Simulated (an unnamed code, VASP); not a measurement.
**Cross-check of AlAs between VASP and the unnamed code**

Wanted: the spread between two codes on one cell, functional and k mesh. The cell is taken from a series of runs on this material, whose earlier steps may have relaxed, scaled, displaced or heated it; both programs get it as it stands.

Main program and level: unnamed code; plane waves, with VASP 6.6.1 beside it; PBEsol.

## 1. Set-up

The cell holds 2 atoms: 1 Al and 1 As. Cell: a = 4.026 Å, b = 3.966 Å, c = 24.700 Å, α = 90.0°, β = 90.0°, γ = 120.5°. Vacuum lies along c.

## 2. The unnamed code: zone-centre phonons, PBEsol, pair 1

The unnamed code runs on its PAW soft_1 files.

Second derivatives magnify differences that forces hide, and they need a tight electronic threshold.

Contents of input.yaml:

```yaml
crystal:
  lattice:
    - [4.0264185226, 0.0, 0.0]
    - [-2.0132092613, 3.4172411123, 0.0]
    - [0.0, 0.0, 24.7]
  atoms:
    - { symbol: Al, position: [0.3320756951, 0.6641513901, 0.4145609694] }
    - { symbol: As, position: [0.6679243049, 0.3358486099, 0.3951556298] }
  periodic: [true, true, false]
kpoints:
  mp_grid: { grid: [9, 9, 1] }
hamiltonian:
  xc: pbesol
  pseudopotentials: { kind: paw, paw: { folder: soft_1 }, xc_functional: pbe }
scf:
  occupations: { method: fixed }
output:
  eigenvalues: true
phonons:
  method: dfpt
```

Command:

```bash
$ dft run input.yaml --threads 4 --pin off --max-ram 16384MiB --backend cpu --events-out ev --progress --plain --runs-dir out
```

Numbers of over 12 decimals in the logs are rounded to 6 here.

The log of the run:

```text
zone centre: on kpoints.mp_grid the ground state, and the responses unless they are solved on pairs of k-points, stand on 25 of the mesh's 81 k-points, reduced under 2 symmetry operations, with k and −k counted as one. Each operation leaves every solved displacement unchanged or reverses it
Engine: dft, aarch64-unknown-linux-gnu
Pseudopotentials: kind: paw
Pseudopotential: Al, paw, valence charge 3, recommended cutoff 420 eV (normal), soft_1/Al.paw
Pseudopotential: As, paw, valence charge 15, recommended cutoff 420 eV (normal), soft_1/As.paw
Functional definition: PBEsol
  exchange = pbesol_x
  correlation = pbesol_c
Crystal: 2 atoms, lattice volume = 339.853 Å³
Basis set: ecut = 420 eV, 6695 PW (Γ), exchange–correlation on 54×54×360 points (8 copies of the dense FFT grid, shifted against one another)
Bands: 13, of which v1, the nominal top of the filled ones, is band 9 counted from 1 (8 counted from 0)
Symmetry: 2 space group operations
k-points: 25 of 81 (time reversal used)
Non-local potential: Al, projectors of the file, l = 0: 2, l = 1: 2, l = 2: 1
Non-local potential: As, projectors of the file, l = 0: 2, l = 1: 2, l = 2: 3, l = 3: 1
PAW form: soft (Blöchl's): semilocal exchange-correlation on the pseudo side does not see the compensation charge
PAW frozen core: Al, regenerated for the run's functional, and the local potential with it (the file was generated under x = pbe(κ = 0.804, μ = 0.219515), c = pbe(β = 0.066725))
PAW frozen core: As, regenerated for the run's functional, and the local potential with it (the file was generated under x = pbe(κ = 0.804, μ = 0.219515), c = pbe(β = 0.066725))
PAW one-centre angular grid: Al, 110 points (default); XC on 64 Gauss nodes
PAW one-centre angular grid: As, 590 points (default); XC on 64 Gauss nodes
Initial density: superposition of atomic densities (neutral atoms: chi_scale 0, normalization atom)
Initial wavefunctions: pseudopotential atomic-orbital guess
Functional: x = pbesol(κ = 0.804, μ = 0.123457), c = pbesol(β = 0.046)
SCF iter   1: F=—  HF=-5337.841652 eV  |F-HF|=—  |Δ(HF+E_count)|=         —  Δρ=1.63e-2  dr2=1.86e0  ethr=3.10e-3  ⟨swp⟩=6.6  Hψ=1984  notcnv=0  defer=44
preconditioner: auto → none  [insulator: Δε(μ)=2.287 eV  Ē_g=9.489 eV  n_scr=12 (ndim 8)  ℏωp=5.7 eV  f_vac=0.772  ε∞_Penn≈1.4]
SCF iter   2: F=—  HF=-5337.484461 eV  |F-HF|=—  |Δ(HF+E_count)|=   3.57e-1  Δρ=8.03e-3  dr2=9.92e-1  ethr=3.10e-3  ⟨swp⟩=4.9  Hψ=926  notcnv=0  defer=48
SCF iter   3: F=—  HF=-5337.355915 eV  |F-HF|=—  |Δ(HF+E_count)|=   1.29e-1  Δρ=5.04e-3  dr2=3.39e-1  ethr=3.10e-3  ⟨swp⟩=3.7  Hψ=1027  notcnv=0  defer=48
SCF iter   4: F=—  HF=-5337.298142 eV  |F-HF|=—  |Δ(HF+E_count)|=   5.78e-2  Δρ=2.53e-3  dr2=5.67e-2  ethr=1.88e-3  ⟨swp⟩=2.5  Hψ=467  notcnv=0  defer=49
SCF iter   5: F=—  HF=-5337.286248 eV  |F-HF|=—  |Δ(HF+E_count)|=   1.19e-2  Δρ=6.04e-4  dr2=1.99e-3  ethr=3.15e-4  ⟨swp⟩=2.8  Hψ=572  notcnv=0  defer=50
SCF iter   6: F=—  HF=-5337.285855 eV  |F-HF|=—  |Δ(HF+E_count)|=   3.93e-4  Δρ=1.11e-4  dr2=7.23e-5  ethr=1.10e-5  ⟨swp⟩=3.2  Hψ=526  notcnv=0  defer=50
SCF iter   7: F=—  HF=-5337.285846 eV  |F-HF|=—  |Δ(HF+E_count)|=   9.07e-6  Δρ=2.36e-5  dr2=1.27e-6  ethr=4.02e-7  ⟨swp⟩=2.8  Hψ=517  notcnv=0  defer=50
SCF iter   8: F=—  HF=-5337.285849 eV  |F-HF|=—  |Δ(HF+E_count)|=   3.12e-6  Δρ=2.64e-6  dr2=3.44e-8  ethr=7.05e-9  ⟨swp⟩=3.7  Hψ=698  notcnv=0  defer=50
SCF iter   9: F=—  HF=-5337.285849 eV  |F-HF|=—  |Δ(HF+E_count)|=   1.32e-8  Δρ=4.08e-7  dr2=8.07e-10  ethr=1.91e-10  ⟨swp⟩=2.4  Hψ=494  notcnv=0  defer=50
SCF iter  10: F=-5337.285849 eV  HF=-5337.285849 eV  |F-HF|=3.64e-12  |Δ(HF+E_count)|=   1.48e-9  Δρ=1.02e-7  dr2=5.80e-11  ethr=1.00e-12  ⟨swp⟩=21.0  Hψ=3608  notcnv=0
SCF 1 converged in 10 iterations: F = -5337.285849 eV  dr2 = 5.80e-11
  greatest PAW one-centre occupation: 0.999 electrons in one spin orbital (limit 2), on the As atom at site 1 (counted from 0), in its partial waves of l = 2
DFPT response loops at Γ: preconditioner auto → none (the input reference at scf.mixing.eps_inf says where Resta's filter doesn't serve); β = 0.50; Broyden in place of MSR1
SCF converged after 10 iterations
Free energy (F): -5337.285849 eV
Harris-Foulkes:  -5337.285849 eV  (|F-HF|=3.64e-12)
Internal energy: -5337.285849 eV  (E = F + TS)
E sigma→0 (E₀):  -5337.285849 eV
Fermi energy:    -5.255231 eV
--- Per-component energies (eV) ---
  E_band       = -469.628452
  E_kinetic    = 119.255357
  E_local      = -14134.088165  (includes V_loc(G=0)·N_el)
  E_nonlocal   = -381.510491
  E_hartree    = 7072.409349
  E_xc         = -106.074895
  E_vxc        = -101.285179  (∫ρ·V_xc dr)
  E_paw        = -2427.960362  (= ΣΔE_a)
  E_vpaw       = -116.818732  (= ΣTr[D̂ρ^β])
  E_aug_tail   = -0.000010  (compensation charges beyond the density's cutoff)
  E_ewald      = 4519.697799
  E_core_change = 0.985569  (= ΣΔE_core)
  E_smearing   = -0.000000  (= −TS)
  E_closure    = -0.000000  (closes the sum)
  Σ components = -5337.285849   (vs F -5337.285849, Δ=0.00e0)
--- Band table (eV; the first three rows and the last of 25) ---
  k-point 0: bands = [... 5 lower, -16.2245, -7.4042, -5.7688, -5.5994, -3.2411, -1.4612 (-1.4614°), -0.4124, -0.2775]
  k-point 1: bands = [... 5 lower, -16.1181, -7.3491, -6.4587, -5.9581, -2.6651, -1.2929 (-1.2931°), -0.3533, -0.0096]
  k-point 2: bands = [... 5 lower, -15.8188, -8.1666, -6.7636, -6.3578, -2.4345, -1.4779 (-1.4779°), 0.1605, 0.4081]
  k-point 24: bands = [... 5 lower, -15.2389, -9.6852, -7.6205, -5.9674, -2.4264, -0.1075 (-0.1075°), 0.0285, 0.8970]
  ° read free of the cell's end (the report's vacuum.weakly_bound_levels)
--- Phonons (Γ-DFPT): 6 representative perturbations + reference, on 25 of 81 k-points (Σ response iterations 21) ---
  k mesh reduced under 2 symmetry operations, with k and −k counted as one. Each operation leaves every solved displacement unchanged or reverses it
  ASR residual: 1.444e-4 → 0.000e0 eV/Å²; symmetrization residual: 3.896e-6 eV/Å²
  ASR residual per site (eV/Å²): 4.41e-5 1.44e-4
  Γ frequencies (cm⁻¹): 0.00 0.00 0.00 145.89 420.47 420.84
  non-analytic LO–TO correction: not included (Born effective charges unavailable; polar crystals: no LO–TO splitting at Γ)
```

Run time: 22 s. Hardware: 4 threads of Arm Neoverse V1, shared host; peak memory 0.9 GiB.

## 3. VASP: zone-centre phonons, PBEsol, pair 1

The same cell, functional and mesh now go to VASP, with its own data sets.

Lines of VASP's logs that name or quote its potential files are left out.

Contents of INCAR:

```
SYSTEM = AlAs
PREC = Accurate
ENCUT = 500
EDIFF = 1E-08
NELM = 120
ISMEAR = 0
SIGMA = 0.01
LREAL = .FALSE.
ALGO = Normal
GGA = PS
NBANDS = 10
LORBIT = 11
LWAVE = .FALSE.
LCHARG = .FALSE.
ISIF = 2
IBRION = 8
LASPH = .TRUE.
GGA_COMPAT = .FALSE.
EFERMI = MIDGAP
NELMDL = -8
KPAR = 2
```

Contents of POSCAR:

```
AlAs
1.0
    4.0264185226      0.0000000000      0.0000000000
   -2.0132092613      3.4172411123      0.0000000000
    0.0000000000      0.0000000000     24.7000000000
Al As
1 1
Direct
    0.3320756951      0.6641513901      0.4145609694
    0.6679243050      0.3358486099      0.3951556298
```

Contents of KPOINTS:

```
Automatic mesh
0
Gamma
9 9 1
0 0 0
```

PAW data sets: Al and As (PBE family, release 64).

Command:

```bash
$ mpirun -np 2 vasp_std
```

The log of the run:

```text
[banner, memory and clock lines left out]
running    2 mpi-ranks, on    1 nodes
 distrk:  each k-point on    1 cores,    2 groups
 distr:  one band on    1 cores,    1 groups

 POSCAR found type information on POSCAR AlAs
 POSCAR found :  2 types and       2 ions
|                                                                             |
|               ----> ADVICE to this user running VASP <----                  |
|                                                                             |
|     You enforced a specific xc type in the INCAR file but a different       |
|     [... a line on the potential file left out ...]
|     I HOPE YOU KNOW WHAT YOU ARE DOING!                                     |
|                                                                             |

 LDA part: xc-table for (Slater+PW92), standard interpolation
 POSCAR, INCAR and KPOINTS ok, starting setup
 FFT: planning ... GRIDC
 FFT: planning ... GRID_SOFT
 FFT: planning ... GRID
 WAVECAR not read
 entering main loop
       N       E                     dE             d eps       ncg     rms          rms(c)
DAV:   1     0.429558728679E+02    0.42956E+02   -0.20216E+03   500   0.461E+02
DAV:   2    -0.461205489387E+01   -0.47568E+02   -0.43364E+02   712   0.762E+01
DAV:   3    -0.934027854918E+01   -0.47282E+01   -0.47219E+01   652   0.320E+01
DAV:   4    -0.945800812849E+01   -0.11773E+00   -0.11771E+00   804   0.625E+00
DAV:   5    -0.945864975572E+01   -0.64163E-03   -0.64159E-03   764   0.409E-01
DAV:   6    -0.945865518390E+01   -0.54282E-05   -0.54281E-05   796   0.440E-02
DAV:   7    -0.945865524495E+01   -0.61046E-07   -0.61049E-07   752   0.461E-03
DAV:   8    -0.945865524645E+01   -0.14981E-08   -0.14943E-08   820   0.660E-04    0.363E+00
DAV:   9    -0.900126813674E+01    0.45739E+00   -0.10534E+00   618   0.335E+00    0.196E+00
DAV:  10    -0.890945735564E+01    0.91811E-01   -0.35256E-01   756   0.214E+00    0.733E-01
DAV:  11    -0.889797827101E+01    0.11479E-01   -0.33775E-02   732   0.824E-01    0.170E-01
DAV:  12    -0.889689411029E+01    0.10842E-02   -0.48653E-03   768   0.302E-01    0.873E-02
DAV:  13    -0.889677604649E+01    0.11806E-03   -0.66089E-04   716   0.116E-01    0.445E-02
DAV:  14    -0.889644741456E+01    0.32863E-03   -0.10178E-03   728   0.119E-01    0.297E-02
[...]
DAV:  22    -0.889836031205E+01   -0.60936E-05   -0.15829E-07   776   0.129E-03    0.268E-04
DAV:  23    -0.889836428455E+01   -0.39725E-05   -0.13662E-07   642   0.114E-03    0.309E-04
DAV:  24    -0.889836520136E+01   -0.91682E-06   -0.21393E-08   736   0.483E-04    0.753E-05
DAV:  25    -0.889836538526E+01   -0.18389E-06   -0.28436E-09   678   0.172E-04    0.353E-05
DAV:  26    -0.889836549673E+01   -0.11147E-06   -0.12916E-09   660   0.111E-04    0.335E-05
DAV:  27    -0.889836552651E+01   -0.29780E-07   -0.73629E-11   714   0.499E-05    0.864E-06
DAV:  28    -0.889836553705E+01   -0.10541E-07    0.12137E-10   682   0.310E-05    0.148E-05
DAV:  29    -0.889836554247E+01   -0.54235E-08    0.21780E-10   654   0.196E-05
   1 F= -.88983655E+01 E0= -.88983655E+01  d E =0.000000E+00
 Linear response reoptimize wavefunctions to high precision
DAV:   1    -0.889836554360E+01   -0.11274E-08    0.26645E-10   632   0.712E-06
DAV:   2    -0.889836554359E+01    0.50022E-11    0.27635E-10   860   0.990E-07
 Linear response DOF=           6
 Linear response progress:
  Degree of freedom:   1/  6
       N       E                     dE             d eps       ncg     rms          rms(c)
RMM:   1    -0.747658365353E-02   -0.74766E-02    0.87859E-03  2056   0.581E-01
RMM:   2    -0.670772837944E-02    0.76886E-03   -0.62926E-04  1405   0.149E-01    0.574E-02
RMM:   3    -0.665172660762E-02    0.56002E-04   -0.55395E-05  1298   0.427E-02    0.339E-02
RMM:   4    -0.664164205443E-02    0.10085E-04   -0.31643E-05  1464   0.312E-02    0.444E-03
RMM:   5    -0.663332252875E-02    0.83195E-05   -0.14351E-06  1536   0.671E-03    0.156E-03
RMM:   6    -0.662851090842E-02    0.48116E-05   -0.21612E-07  1550   0.238E-03    0.632E-04
RMM:   7    -0.662645115504E-02    0.20598E-05   -0.28929E-08  1608   0.899E-04    0.177E-04
RMM:   8    -0.662615857921E-02    0.29258E-06   -0.83048E-10  1630   0.293E-04    0.545E-05
RMM:   9    -0.662607702527E-02    0.81554E-07    0.37179E-09  1549   0.124E-04    0.109E-05
RMM:  10    -0.662605159631E-02    0.25429E-07    0.81343E-09  1717   0.387E-05    0.536E-06
RMM:  11    -0.662603499736E-02    0.16599E-07    0.24794E-09  1599   0.147E-05    0.115E-06
RMM:  12    -0.662603646614E-02   -0.14688E-08   -0.54866E-10  1762   0.568E-06    0.115E-06
 first order change of Fermi-energy   0.21805E-03
 force on displaced ion       1 direction 1 : -13.076   0.004  -0.000
 Linear response progress:
  Degree of freedom:   2/  6
       N       E                     dE             d eps       ncg     rms          rms(c)
RMM:   1    -0.733911619110E-02   -0.73391E-02    0.77747E-03  1244   0.571E-01
RMM:   2    -0.660500150482E-02    0.73411E-03   -0.62190E-04   871   0.146E-01    0.572E-02
RMM:   3    -0.654492715243E-02    0.60074E-04   -0.55157E-05   811   0.425E-02    0.339E-02
RMM:   4    -0.652944377754E-02    0.15483E-04   -0.31558E-05   894   0.311E-02    0.435E-03
RMM:   5    -0.652094056066E-02    0.85032E-05   -0.14119E-06   943   0.664E-03    0.157E-03
[...]
RMM:   7    -0.651388539447E-02    0.21358E-05   -0.28407E-08   953   0.915E-04    0.176E-04
RMM:   8    -0.651361451325E-02    0.27088E-06   -0.50768E-09   980   0.299E-04    0.566E-05
RMM:   9    -0.651352497463E-02    0.89539E-07   -0.10383E-09   935   0.123E-04    0.142E-05
RMM:  10    -0.651349977672E-02    0.25198E-07    0.15264E-10   992   0.448E-05    0.630E-06
RMM:  11    -0.651348160241E-02    0.18174E-07    0.73279E-10   993   0.181E-05    0.341E-06
RMM:  12    -0.651348042529E-02    0.11771E-08    0.57464E-10  1027   0.151E-05    0.271E-06
 first order change of Fermi-energy  -0.39853E-02
 force on displaced ion       1 direction 2 :   0.000 -13.094   0.081
 Linear response progress:
  Degree of freedom:   3/  6
       N       E                     dE             d eps       ncg     rms          rms(c)
RMM:   1    -0.114017777806E-01   -0.11402E-01    0.55200E-03  1138   0.445E-01
RMM:   2    -0.113798550922E-01    0.21923E-04   -0.34973E-04   910   0.106E-01    0.521E-02
RMM:   3    -0.112360617879E-01    0.14379E-03   -0.75411E-05   937   0.428E-02    0.286E-02
RMM:   4    -0.111157090408E-01    0.12035E-03   -0.14711E-05   970   0.213E-02    0.105E-02
RMM:   5    -0.110479416565E-01    0.67767E-04   -0.41793E-06  1020   0.111E-02    0.226E-03
RMM:   6    -0.110441251356E-01    0.38165E-05   -0.35742E-07   971   0.289E-03    0.151E-03
RMM:   7    -0.110414088186E-01    0.27163E-05   -0.52791E-07   991   0.320E-03    0.592E-04
RMM:   8    -0.110426617747E-01   -0.12530E-05   -0.39711E-08   991   0.743E-04    0.452E-04
RMM:   9    -0.110477430397E-01   -0.50813E-05   -0.39228E-07  1041   0.167E-03    0.216E-04
RMM:  10    -0.110481541694E-01   -0.41113E-06   -0.29896E-08  1048   0.506E-04    0.140E-04
RMM:  11    -0.110485299088E-01   -0.37574E-06   -0.11481E-07  1073   0.812E-04    0.672E-05
RMM:  12    -0.110484885101E-01    0.41399E-07   -0.14545E-08  1075   0.299E-04    0.446E-05
RMM:  13    -0.110485470331E-01   -0.58523E-07   -0.86812E-09  1083   0.213E-04    0.235E-05
RMM:  14    -0.110485215335E-01    0.25500E-07   -0.23142E-09  1052   0.117E-04    0.104E-05
RMM:  15    -0.110484915203E-01    0.30013E-07   -0.10525E-09  1071   0.599E-05    0.521E-06
RMM:  16    -0.110485043998E-01   -0.12880E-07   -0.64347E-10  1059   0.319E-05    0.352E-06
RMM:  17    -0.110485186696E-01   -0.14270E-07   -0.96637E-10  1054   0.256E-05    0.166E-06
RMM:  18    -0.110485145074E-01    0.41622E-08   -0.13012E-09   993   0.785E-06    0.880E-07
 first order change of Fermi-energy   0.36357E+00
 force on displaced ion       1 direction 3 :   0.000   0.082  -1.513
 Linear response progress:
  Degree of freedom:   4/  6
       N       E                     dE             d eps       ncg     rms          rms(c)
RMM:   1    -0.452757700665E-01   -0.45276E-01    0.98197E-02  1894   0.117E+00
RMM:   2    -0.456068626862E-01   -0.33109E-03   -0.14929E-03  1477   0.238E-01    0.975E-02
RMM:   3    -0.457561291449E-01   -0.14927E-03   -0.22480E-04  1328   0.711E-02    0.537E-02
RMM:   4    -0.461539333578E-01   -0.39780E-03   -0.16338E-04  1466   0.548E-02    0.773E-03
RMM:   5    -0.461420933147E-01    0.11840E-04   -0.64361E-06  1489   0.134E-02    0.300E-03
RMM:   6    -0.461351128763E-01    0.69804E-05   -0.16743E-07  1664   0.264E-03    0.176E-03
RMM:   7    -0.461358672135E-01   -0.75434E-06   -0.39015E-08  1465   0.114E-03    0.354E-04
RMM:   8    -0.461382740511E-01   -0.24068E-05   -0.81998E-09  1577   0.506E-04    0.679E-05
RMM:   9    -0.461382685300E-01    0.55211E-08   -0.11541E-08  1614   0.211E-04    0.388E-05
 first order change of Fermi-energy  -0.35573E-03
 force on displaced ion       2 direction 1 : -13.072   0.007  -0.000
 Linear response progress:
  Degree of freedom:   5/  6
       N       E                     dE             d eps       ncg     rms          rms(c)
RMM:   1    -0.448090482498E-01   -0.44809E-01    0.97212E-02  1170   0.116E+00
RMM:   2    -0.453299644621E-01   -0.52092E-03   -0.14712E-03   907   0.235E-01    0.953E-02
RMM:   3    -0.454847991433E-01   -0.15483E-03   -0.20342E-04   817   0.688E-02    0.529E-02
RMM:   4    -0.458776625005E-01   -0.39286E-03   -0.14672E-04   899   0.527E-02    0.741E-03
RMM:   5    -0.458685410948E-01    0.91214E-05   -0.56426E-06   916   0.127E-02    0.297E-03
RMM:   6    -0.458609571484E-01    0.75839E-05   -0.16495E-07  1010   0.253E-03    0.168E-03
RMM:   7    -0.458617920574E-01   -0.83491E-06   -0.42836E-08   922   0.109E-03    0.337E-04
RMM:   8    -0.458640166643E-01   -0.22246E-05   -0.11975E-08   956   0.481E-04    0.655E-05
RMM:   9    -0.458639818711E-01    0.34793E-07   -0.12433E-09   949   0.194E-04    0.373E-05
RMM:  10    -0.458641630858E-01   -0.18121E-06    0.60088E-10   995   0.593E-05    0.115E-05
RMM:  11    -0.458641626727E-01    0.41308E-09    0.19516E-09   989   0.280E-05    0.627E-06
 first order change of Fermi-energy   0.41710E-02
 force on displaced ion       2 direction 2 :   0.000 -13.098   0.081
 Linear response progress:
  Degree of freedom:   6/  6
       N       E                     dE             d eps       ncg     rms          rms(c)
RMM:   1    -0.642477721936E-01   -0.64248E-01    0.81155E-02   985   0.108E+00
RMM:   2    -0.643331113390E-01   -0.85339E-04   -0.81926E-04   837   0.176E-01    0.514E-02
RMM:   3    -0.643346539030E-01   -0.15426E-05   -0.16665E-04   977   0.538E-02    0.267E-02
RMM:   4    -0.643845233829E-01   -0.49869E-04   -0.54648E-05   989   0.293E-02    0.957E-03
RMM:   5    -0.643743491257E-01    0.10174E-04   -0.40721E-06   949   0.102E-02    0.334E-03
RMM:   6    -0.643698935775E-01    0.44555E-05   -0.32672E-07  1003   0.289E-03    0.705E-04
RMM:   7    -0.643692926755E-01    0.60090E-06   -0.25216E-08  1001   0.777E-04    0.437E-04
RMM:   8    -0.643695373115E-01   -0.24464E-06   -0.10923E-07  1025   0.121E-03    0.223E-04
RMM:   9    -0.643687280810E-01    0.80923E-06   -0.44331E-08  1025   0.603E-04    0.130E-04
RMM:  10    -0.643681845296E-01    0.54355E-06   -0.31795E-08   995   0.455E-04    0.851E-05
RMM:  11    -0.643686558684E-01   -0.47134E-06   -0.26301E-08  1018   0.378E-04    0.403E-05
RMM:  12    -0.643686840887E-01   -0.28220E-07   -0.55314E-09  1054   0.175E-04    0.259E-05
RMM:  13    -0.643687483664E-01   -0.64278E-07   -0.61305E-09  1066   0.171E-04    0.124E-05
RMM:  14    -0.643687545005E-01   -0.61341E-08   -0.24991E-10  1047   0.339E-05    0.858E-06
 first order change of Fermi-energy  -0.36304E+00
 force on displaced ion       2 direction 3 :  -0.000   0.082  -1.513
 Linear response finished
```

Hardware: 2 MPI ranks of AMD EPYC 9R45 (Zen 5), shared host.

(Continued in part 2 of 2.)

[Lines on the potential files, build, host, timing and source positions are cut from VASP's logs without a mark.]

[Logs are printed without paths, hosts, clocks, repeated set-up lines and the standing remarks that a program may print on its own settings, such as how far it seeks lower states.]

[Hosts, paths, dates, database ids (printed as entryN), source tags and the programs' standing remarks are cut or masked in the printed files.]

[VASP runs that did not converge can be left out without a line of their own.]
